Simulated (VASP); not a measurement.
# Band-edge properties of AsP (F-43m), part 3 of 3

Wanted: where the band edges of AsP lie, how heavy the carriers are and how strain moves the gap. The cell is generated by rule, not measured, and may not be a known phase.

VASP 6.6.1, plane waves and PAW; the level of theory is named at each step.

Still holding for the runs below: The k-mesh is coarse for a metal.

So far. Step 3 (Bands on a dense mesh): At 20.8 GPa the cell is away from the equilibrium volume of this level: left free, it would expand. Step 5 (Orbitals for bands with HSE06): The run ends at a pressure of 23.98 GPa.

The structure was built from a prototype and need not be the compound's stable phase.

### 6. Bands with HSE06

This step: HSE06; plane waves and PAW (As, P); invented cell (VASP 6.6.1).

A quarter of screened exact exchange corrects much of the semilocal gap error; its cost forces a coarser mesh.

INCAR

```
SYSTEM = AsP
PREC = Accurate
ENCUT = 400
EDIFF = 1E-06
NELM = 100
ISMEAR = 0
SIGMA = 0.02
LREAL = .FALSE.
ALGO = Normal
LHFCALC = .TRUE.
AEXX = 0.25
GGA = PE
HFSCREEN = 0.2
LASPH = .TRUE.
NBANDS = 11
PRECFOCK = Fast
LORBIT = 11
LWAVE = .FALSE.
LCHARG = .FALSE.
KPAR = 4
ISIF = 2
```

POSCAR

```
AsP
1.0
    0.0000000000      2.6442600000      2.6442600000
    2.6442600000      0.0000000000      2.6442600000
    2.6442600000      2.6442600000      0.0000000000
As P
1 1
Direct
    0.0000000000      0.0000000000      0.0000000000
    0.2500000000      0.2500000000      0.2500000000
```

KPOINTS

```
Automatic mesh
0
Gamma
6 6 6
0 0 0
```

KPOINTS_OPT

```
Line mode
8
Line-mode
Reciprocal
  0.00000000   0.00000000   0.00000000 GAMMA
  0.50000000   0.00000000   0.50000000 X

  0.50000000   0.00000000   0.50000000 X
  0.50000000   0.25000000   0.75000000 W

  0.50000000   0.25000000   0.75000000 W
  0.37500000   0.37500000   0.75000000 K

  0.37500000   0.37500000   0.75000000 K
  0.00000000   0.00000000   0.00000000 GAMMA

  0.00000000   0.00000000   0.00000000 GAMMA
  0.50000000   0.50000000   0.50000000 L

  0.50000000   0.50000000   0.50000000 L
  0.62500000   0.25000000   0.62500000 U

  0.62500000   0.25000000   0.62500000 U
  0.50000000   0.25000000   0.75000000 W

  0.50000000   0.25000000   0.75000000 W
  0.50000000   0.50000000   0.50000000 L

  0.50000000   0.50000000   0.50000000 L
  0.37500000   0.37500000   0.75000000 K

  0.62500000   0.25000000   0.62500000 U
  0.50000000   0.00000000   0.50000000 X
```

The projector-augmented-wave data sets are As and P (PBE family, release 64).

The WAVECAR or CHGCAR of an earlier step is read.

The run is started by

```console
mpirun -np 4 vasp_std
```

Output:

```text
[banner, memory and clock lines left out]
running    4 mpi-ranks, on    1 nodes
 distrk:  each k-point on    1 cores,    4 groups
 distr:  one band on    1 cores,    1 groups

 POSCAR found type information on POSCAR AsP
 POSCAR found :  2 types and       2 ions
 LDA part: xc-table for (Slater+PW92), standard interpolation
 found WAVECAR, reading the header
 POSCAR, INCAR and KPOINTS ok, starting setup
 FFT: planning ... GRIDC
 FFT: planning ... GRID_SOFT
 FFT: planning ... GRID
 reading WAVECAR
 the WAVECAR file was read successfully
 initial charge from wavefunction
 entering main loop
       N       E                     dE             d eps       ncg     rms          rms(c)
DAV:   1    -0.100440194678E+02   -0.10044E+02   -0.38187E-01   378   0.461E+00    0.191E+00
DAV:   2    -0.100440425514E+02   -0.23084E-04   -0.39836E-03   411   0.476E-01    0.124E+00
DAV:   3    -0.100428791121E+02    0.11634E-02   -0.93605E-04   409   0.168E-01    0.706E-01
DAV:   4    -0.100425595272E+02    0.31958E-03   -0.34584E-04   400   0.985E-02    0.397E-01
DAV:   5    -0.100424738432E+02    0.85684E-04   -0.89192E-05   408   0.507E-02    0.222E-01
DAV:   6    -0.100424506078E+02    0.23235E-04   -0.21829E-05   417   0.257E-02    0.124E-01
DAV:   7    -0.100424450762E+02    0.55316E-05   -0.52664E-06   411   0.130E-02    0.702E-02
DAV:   8    -0.100424436228E+02    0.14534E-05   -0.12951E-06   215   0.685E-03    0.403E-02
DAV:   9    -0.100424435743E+02    0.48554E-07   -0.53396E-07   203   0.477E-03
   1 F= -.10042444E+02 E0= -.10041914E+02  d E =-.105974E-02
 Start KPOINTS_OPT (optional k-point list driver)
k-point batch [1-16\80]
       N       E                     dE             ncg
DAV:   1     0.277892465720E+03   -0.41188E+04      352
DAV:   2    -0.132813933266E+03   -0.41071E+03      457
DAV:   3    -0.156457160323E+03   -0.23643E+02      488
DAV:   4    -0.156760261427E+03   -0.30310E+00      470
DAV:   5    -0.156762772962E+03   -0.25115E-02      483
DAV:   6    -0.156762794093E+03   -0.21131E-04      467
DAV:   7    -0.156762794340E+03   -0.24773E-06      461
[...]
k-point batch [65-80\80]
       N       E                     dE             ncg
DAV:   1     0.204272962037E+03   -0.52047E+04      352
DAV:   2    -0.206271187035E+03   -0.41054E+03      439
DAV:   3    -0.229874827006E+03   -0.23604E+02      477
DAV:   4    -0.230165296365E+03   -0.29047E+00      503
DAV:   5    -0.230167307065E+03   -0.20107E-02      497
DAV:   6    -0.230167321952E+03   -0.14887E-04      481
DAV:   7    -0.230167322111E+03   -0.15892E-06      446
```

Run time: 4.3 min. Hardware: 4 MPI ranks of Intel Xeon Platinum 8488C (Sapphire Rapids), shared host; peak memory 1.1 GiB.

Parts of OUTCAR (step 6):

```text
   k-points           NKPTS =     16   k-points in BZ     NKDIM =    216   number of bands    NBANDS=     11

   NELECT =      10.0000    total number of electrons

  exchange ACFDT corr.  =         0.00000000  see jH, gK, PRB 81, 115126

 E-fermi :   7.7101

 k-point     1 :       0.0000    0.0000    0.0000
  band No.  band energies     occupation
    ...
      4       3.4528      2.00000
      5       4.2149      2.00000
      6       7.3867      2.00000
      7       7.3867      2.00000
      8       7.3867      2.00000
      9      13.3519      0.00000
     10      15.1351      0.00000
     11      15.1351      0.00000

  Total        4.8387958      4.8387958      4.8387958     -0.0000000      0.0000000      0.0000000
  in kB      209.6550944    209.6550944    209.6550944     -0.0000000      0.0000000      0.0000000
  external PRESSURE =     209.6550944 kB  Pullay stress =       0.0000000 kB

 POSITION                                       TOTAL-FORCE (eV/Angst)
 -----------------------------------------------------------------------------------
      0.00000      0.00000      0.00000         0.000000      0.000000      0.000000
      1.32213      1.32213      1.32213        -0.000000     -0.000000     -0.000000
 -----------------------------------------------------------------------------------
    total drift:                                0.000000     -0.000000     -0.000000

  FREE ENERGIE OF THE ION-ELECTRON SYSTEM (eV)
  ---------------------------------------------------
  free  energy   TOTEN  =       -10.0424435743 eV

  energy  without entropy=      -10.0413838330  energy(sigma->0) =      -10.04191370

[... 7 parts as in an earlier step ...]

[... 9 further parts left out ...]
```

Numbers from this step:

```yaml
scf_cycles: 9
free_energy_toten: -10.04 eV
energy_at_zero_smearing: -10.04 eV
fermi_energy: 7.710 eV
pressure: 20.97 GPa
```

The electronic bands at the labelled points (eV, zero at the Fermi level; # counts the bands kept):

```tsv
point	#1	#2	#3	#4	#5	#6	#7	#8
Γ	-4.26	-4.26	-4.26	-3.50	-0.32	-0.32	-0.32	5.64
0.43 of the way	-8.85	-5.99	-5.99	-1.70	0.04	2.51	2.51	4.91
X	-14.33	-7.45	-7.45	-2.27	-2.06	7.47	7.47	9.61
0.57 of the way	-14.26	-8.03	-8.00	-0.61	-0.37	4.96	5.17	9.03
W	-14.22	-8.33	-8.29	1.51	2.17	2.25	2.48	8.92
0.57 of the way	-13.90	-8.70	-7.44	-0.80	1.69	3.98	4.29	7.25
K	-13.82	-8.79	-6.98	-1.70	1.61	5.16	5.21	6.11
0.57 of the way	-9.40	-6.68	-4.91	-1.15	0.79	0.88	2.70	5.53
Γ	-4.26	-4.26	-4.26	-3.50	-0.32	-0.32	-0.32	5.64
0.43 of the way	-8.77	-4.97	-4.97	-2.40	0.72	0.72	2.34	6.52
L	-12.86	-5.69	-5.69	-3.12	1.20	1.20	6.21	8.95
0.57 of the way	-13.00	-8.20	-6.38	-1.28	1.92	3.00	4.59	6.80
U	-13.82	-8.79	-6.98	-1.70	1.61	5.16	5.21	6.11
0.43 of the way	-13.90	-8.70	-7.44	-0.80	1.69	3.98	4.29	7.25
W	-14.22	-8.33	-8.29	1.51	2.17	2.25	2.48	8.92
0.43 of the way	-13.11	-8.39	-6.85	-0.21	0.99	3.77	4.66	5.53
L	-12.86	-5.69	-5.69	-3.12	1.20	1.20	6.21	8.95
0.43 of the way	-12.90	-7.56	-6.13	-1.45	1.27	2.28	5.49	7.22
K	-13.82	-8.79	-6.98	-1.70	1.61	5.16	5.21	6.11
jump to U	-13.82	-8.79	-6.98	-1.70	1.61	5.16	5.21	6.11
0.43 of the way	-14.22	-8.18	-7.29	-2.01	-0.64	6.37	6.51	7.87
X	-14.33	-7.45	-7.45	-2.27	-2.06	7.47	7.47	9.61
```

Of the projections kept (As, P), the largest for each band there; the rest of the weight can lie on other orbitals:

```tsv
point	#1	#2	#3	#4	#5	#6	#7	#8
Γ	As 0.52	As 0.52	As 0.52	As 0.50	As 0.59	As 0.59	As 0.59	As 0.55
X	P 0.81	As 0.53	As 0.53	P 0.51	As 0.65	As 0.55	As 0.55	P 0.79
W	P 0.82	As 0.58	P 0.51	P 0.67	As 0.73	P 0.69	As 0.99	As 0.80
K	P 0.58	As 0.53	As 0.53	As 0.56	As 0.51	As 0.55	As 0.56	As 0.62
Γ	As 0.52	As 0.52	As 0.52	As 0.50	As 0.59	As 0.59	As 0.59	As 0.55
L	As 0.51	As 0.52	As 0.52	As 0.52	As 0.61	As 0.61	P 0.51	P 0.71
```

The electronic bands as a text plot (rows in eV, shown from -8.0 to 4.9 only):

```
    4.6 |               * *                   *            * *
    4.0 |    **        *  *           *      *  *   *       *
    3.5 |              *  **                     *  *
    3.0 |            **    ***               *   * * *     **
    2.4 |   *         *    *  *      *      * *   **      *  *
    1.9 |             ***   ** *           *    ****  *    *
    1.4 |  *         **  *  **         **** *  *  * *  ****
    0.8 |            *        *     ***    *       * **       *
    0.3 | * *                  ***  *            *  *
   -0.2 |*   **     *  *        ****
   -0.8 | **   *    *      ***                  *    *
   -1.3 |  *       *    * *   *             ***           **** *
   -1.8 |   *   ***      *     *           *   *      *       ***
   -2.4 | *  ******             ** ***                 *        *
   -2.9 |                             *****             **
   -3.4 |*                        *
   -4.0 |
   -4.5 |**                    ******
   -5.1 |  *                  *      **
   -5.6 | *                 ** *** *   ****            ***
   -6.1 |   *              *              ***        *** ***
   -6.7 |    **           *   *            * **             **
   -7.2 |  *   ***      **          *          **   * *       ***
   -7.7 |         **   *    ** *            *    * * *    *    **
         Γ       X    W  K        Γ      L     U  W     L   K|U X
```

Of the bands kept, 4 cross the Fermi level on this path.

### 7. Outcome

| Quantity | Value |
| --- | --- |
| gap, PBEsol | none |
| gap with spin-orbit coupling | none |
| gap, HSE06 without spin-orbit coupling | none |

What this shows: At this level the bands overlap or touch. Masses were not obtained, since there is no gap at this level. The strain response was not obtained, since there is no gap at this level.

[Lines on the potential files, build, host, timing and source positions are cut from VASP's logs without a mark.]

[Logs are printed without paths, hosts, clocks, repeated set-up lines and the standing remarks that a program may print on its own settings, such as how far it seeks lower states.]

[Hosts, paths, dates, database ids (printed as entryN), source tags and the programs' standing remarks are cut or masked in the printed files.]

[In band tables of VASP the shares of atoms and orbitals are scaled to a sum of 1 inside the atoms' spheres.]
